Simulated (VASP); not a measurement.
# V3CdB (a cell with a defect) in VASP: single point with PBE

Aim: the single point of V3CdB (a cell with a defect) with PBE.

Program: VASP 6.6.1. These are calculated values, not measurements. Logs are shortened: lines on timing, memory, paths and dates and some standing lists are left out, and cuts for length are marked.

## 1. The structure

The cell holds a defect, 5 atoms: a = 4.986 Å, b = 4.967 Å, c = 5.367 Å, α = 94.48°, β = 89.85°, γ = 90.18°.

The cell was built by a generator and needn't be a form met in nature.

## 2. Single point, PBE

Contents of INCAR:

```
SYSTEM = V3CdB
ALGO = Fast ; EDIFF = 1E-6
ENCUT = 520 ; GGA = PE
ISIF = 2 ; ISMEAR = -1
LASPH = .True. ; LCHARG = .True.
LELF = .True. ; LREAL = .False.
LVHAR = .True. ; LWAVE = .False.
NBANDS = 35 ; NELM = 100
PREC = Accurate ; SIGMA = 0.1
```

Contents of KPOINTS:

```
Automatic mesh
0
Gamma
  4 4 4
  0 0 0.5
```

Contents of POSCAR:

```
V3CdB
1.0
    4.9859920000     -0.0075740000      0.0064040000
   -0.0075740000      4.9624560000     -0.2016940000
    0.0064040000     -0.2016940000      5.3632480000
Cd V B
1 3 1
Direct
    0.9998030000      0.0097440000      0.0090390000
    0.5078370000      0.9961190000      0.4982260000
    0.9982540000      0.5002090000      0.4992110000
    0.4923560000      0.4965870000      0.0005100000
    0.4968810000      0.0460880000      0.9712380000
```

Potentials or basis: VASP PAW PBE potentials, release 64 (Cd, V_sv, B).

Started as:

```sh
$ cat potpaw_PBE.64/Cd/POTCAR potpaw_PBE.64/V_sv/POTCAR potpaw_PBE.64/B/POTCAR > POTCAR
$ mpirun -np 1 vasp_std > vasp.out
```

OUTCAR:

```text
SYSTEM = V3CdB
   EDIFF = 1E-6
   ENCUT = 520
   GGA = PE
   ISIF = 2
   ISMEAR = -1
   LASPH = .True.
   LREAL = .False.
   NELM = 100
   PREC = Accurate

 ion  position               nearest neighbor table
   1  1.000  0.010  0.009-   5 2.49   5 2.52
   2  0.508  0.996  0.498-   5 2.53
   3  0.998  0.500  0.499-
   4  0.492  0.497  0.001-   5 2.23
   5  0.497  0.046  0.971-   4 2.23   1 2.49   1 2.52   2 2.53

  LATTYP: Found a triclinic cell.
 ALAT       =     4.9665589080
 B/A-ratio  =     1.4138276753
 C/A-ratio  =     1.0039147743
 COS(alpha) =     0.0002524073
 COS(beta)  =     0.0030949542
 COS(gamma) =     0.6475804230

  Lattice vectors:

 A1 = (   0.0075740000,  -4.9624560000,   0.2016940000)
 A2 = (   0.0011700000,  -4.7607620000,  -5.1615540000)
 A3 = (   4.9859920000,  -0.0075740000,   0.0064040000)

Analysis of symmetry for initial positions (statically):
=====================================================================
 Subroutine PRICEL returns:
 Original cell was already a primitive cell.

 Routine SETGRP: Setting up the symmetry group for a
 triclinic supercell.

 Subroutine GETGRP returns: Found  1 space group operations
 (whereof  1 operations were pure point group operations)
 out of a pool of  2 trial point group operations.

The static configuration has the point symmetry C_1 .

Analysis of symmetry for dynamics (positions and initial velocities):
=====================================================================
 Subroutine PRICEL returns:
 Original cell was already a primitive cell.

 Routine SETGRP: Setting up the symmetry group for a
 triclinic supercell.

 Subroutine GETGRP returns: Found  1 space group operations
 (whereof  1 operations were pure point group operations)
 out of a pool of  2 trial point group operations.

The dynamic configuration has the point symmetry C_1 .

 Subroutine INISYM returns: Found  1 space group operations
 (whereof  1 operations are pure point group operations),
 and found     1 'primitive' translations

----------------------------------------------------------------------------------------

                                     Primitive cell

  volume of cell :     132.4983

  direct lattice vectors                    reciprocal lattice vectors
     4.985992000 -0.007574000  0.006404000     0.200562638  0.000296831 -0.000228320
[... 93 lines left out ...]
   LREAL  =      F    real-space projection
   EDIFFG = 0.1E-04   stopping-criterion for IOM
   NSW    =      0    number of steps for IOM
   IBRION =     -1    ionic relax: 0-MD 1-quasi-New 2-CG
   NFREE  =      0    steps in history (QN), initial steepest desc. (CG)
   ISIF   =      2    stress and relaxation
   ISYM   =      2    0-nonsym 1-usesym 2-fastsym
   POTIM  = 0.5000    time-step for ionic-motion
   TEBEG  =    0.0;   TEEND  =   0.0 temperature during run
   PSTRESS=    0.0 pullay stress
   NELECT =      54.0000    total number of electrons
   NUPDOWN=      -1.0000    fix difference up-down
   EMIN   =  10.00;   EMAX   =-10.00  energy-range for DOS
   EFERMI =   0.00;   METHOD = LEGACY
   ISMEAR =    -1;   SIGMA  =   0.10  broadening in eV -4-tet -1-fermi 0-gaus
   EFERMI_NEDOS =   21; number of points for ismear=-14 and -15
   IALGO  =     68    algorithm
   IMIX   =      4    mixing-type and parameters
     AMIX     =   0.40;   BMIX     =  1.00
     AMIX_MAG =   1.60;   BMIX_MAG =  1.00
  volume/ion in A,a.u.               =      26.50       178.83
  Fermi-wavevector in a.u.,A,eV,Ry     =   1.213769  2.293691 20.044580  1.473235
  Thomas-Fermi vector in A             =   2.349210
   LORBIT       =      0    0 simple, 1 ext, 2 COOP (PROOUT), +10 PAW based schemes
   GGA     = PE    functional components
   LHFCALC =     F    Hartree Fock is set to
   AEXX    =    0.0000 exact exchange contribution
   IVDW    =     0    specifies the selected vdW correction
   LEPSILON=     F    determine dielectric tensor
   LRPA    =     F    only Hartree local field effects (RPA)
 non-spin polarized calculation
 RMM-DIIS sequential band-by-band and
  energy-cutoff  :      520.00
  volume of cell :      132.50
 maximum number of plane-waves:      3588
 NGX is ok and might be reduce to    40
   NGX = 19   NGY = 19   NGZ = 19

 number of electron      53.9999996 magnetization

 Free energy of the ion-electron system (eV)
  ---------------------------------------------------
  ext. energy  EPLUGINS =         0.00000000
  ---------------------------------------------------
  free energy    TOTEN  =       -24.41473175 eV

  energy without entropy =      -24.00787943  energy(sigma->0) =      -24.21130559

 E-fermi :   2.1985     XC(G=0):  -9.1938

 val. band max:        2.1707617998   @ k =   0.0000   0.5000   0.1250
 cond. band min:       2.2022856778   @ k =   0.2500   0.5000   0.1250
 fundamental gap:      0.0315238780
 Fermi energy:         2.1984937179

 k-point     1 :       0.0000    0.0000    0.1250
  band No.  band energies     occupation
      1     -62.4991      2.00000
      2     -62.4912      2.00000
      3     -62.4261      2.00000
      4     -36.3575      2.00000
      5     -36.3529      2.00000
      6     -36.3455      2.00000
[... 901 lines left out ...]
     34       2.9900      0.00073
     35       3.1006      0.00024

 [... further k-points ...]

------------------------ aborting loop because EDIFF is reached ----------------------------------------

  FORCE on cell =-STRESS in cart. coord.  units (eV):
  Direction    XX          YY          ZZ          XY          YZ          ZX
  --------------------------------------------------------------------------------------
  -------------------------------------------------------------------------------------
  Total      -16.0455246    -18.9301242    -19.3843766      0.0297872      0.6448891      0.0144575
  in kB     -194.0234884   -228.9042473   -234.3970967      0.3601882      7.7980398      0.1748208
  external PRESSURE =    -219.1082774 kB  Pullay stress =       0.0000000 kB

 VOLUME and BASIS-vectors are now :
 -----------------------------------------------------------------------------
  energy-cutoff  :      520.00
  volume of cell :      132.50
      direct lattice vectors                 reciprocal lattice vectors
     4.985992000 -0.007574000  0.006404000     0.200562638  0.000296831 -0.000228320
    -0.007574000  4.962456000 -0.201694000     0.000296831  0.201822042  0.007589504
     0.006404000 -0.201694000  5.363248000    -0.000228320  0.007589504  0.186739867

 POSITION                                       TOTAL-FORCE (eV/Angst)
 -----------------------------------------------------------------------------------
      4.98499      0.03896      0.05292        -0.057274      0.011967      0.035137
      2.52772      4.83886      2.47445         0.003806      0.081702      0.360453
      4.97669      2.37402      2.58290        -0.056246      0.124989     -0.111295
      2.45113      2.46046     -0.09427         0.040818     -0.187150     -0.075734
      2.48332      0.02905      5.20288         0.068897     -0.031508     -0.208560
 -----------------------------------------------------------------------------------
    total drift:                               -0.000108      0.000724     -0.000946

  FREE ENERGIE OF THE ION-ELECTRON SYSTEM (eV)
  ---------------------------------------------------
  free  energy   TOTEN  =       -24.4147317522 eV

  energy  without entropy=      -24.0078794281  energy(sigma->0) =      -24.21130559
```

stdout:

```text
POSCAR found type information on POSCAR CdV B
 POSCAR found :  3 types and       5 ions
 scaLAPACK will be used
 LDA part: xc-table for (Slater+PW92), standard interpolation
 POSCAR, INCAR and KPOINTS ok, starting setup
 FFT: planning ... GRIDC
 FFT: planning ... GRID_SOFT
 FFT: planning ... GRID
 WAVECAR not read
 entering main loop
```

It took 4.4 min on 1 thread of AMD EPYC 7R13 (Zen 3), shared host; peak memory 0.29 GiB.

Results:

```
Free energy            : -24.4147 eV
Pressure               : -21.9 GPa
Largest force          : 0.370 eV/Å
Band gap on the k mesh : none (metal or under the smearing width)
```

Forces on the atoms (eV/Å):
```
Cd  -0.057  0.012  0.035
V    0.004  0.082  0.360
V   -0.056  0.125 -0.111
V    0.041 -0.187 -0.076
B    0.069 -0.032 -0.209
```

Levels at points of the mesh, in eV from the Fermi level:
```
           k point  band 24  band 25  band 26  band 27  band 28  band 29  band 30  band 31
(0.00, 0.00, 0.12)    -0.57    -0.53    -0.39    -0.22     0.35     0.37     0.56     0.61
```

Caveat: so large a pressure means that the cell lies far from this level's equilibrium, or that cutoff or potentials fall short.
